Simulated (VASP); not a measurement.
A cell of C (graphite) near equilibrium:

```xyz
4
Lattice="1.2337 -2.1368 0.0000 1.2337 2.1368 0.0000 0.0000 0.0000 7.9271" Properties=species:S:1:pos:R:3 pbc="T T T"
C      1.2337    -2.1368     1.9818
C      1.2337     2.1368     5.9454
C      1.2337     0.7123     1.9818
C      1.2337    -0.7123     5.9454
```

Calculation: PBE GGA, VASP's PBE PAW potentials (set 64) (plane waves; VASP).

Without a dispersion term in the relaxation, distances and binding between the weakly bound layers, chains or molecules are unreliable, and so is what depends on them.

```csv
run,ΔE (meV/atom),σxx,σyy,σzz,"largest shear component, with its sign (GPa)",largest force (eV/Å)
as it is,0.0,-0.30,-0.30,0.09,0.00,0.000
after one change,4.2,-0.12,-0.14,0.09,1.16,1.357
```
Stress is in GPa, positive when the cell is compressed.

Name the change that produced these shifts.
A. atom 4 (C) moved by 0.025 Å along x
B. uniaxial strain of -4.0 % along x with the ions relaxed
C. isotropic strain of +4.0 %
D. isotropic strain of +1.5 %

A, atom 4 (C) moved by 0.025 Å along x

The compound is C in the graphite structure.
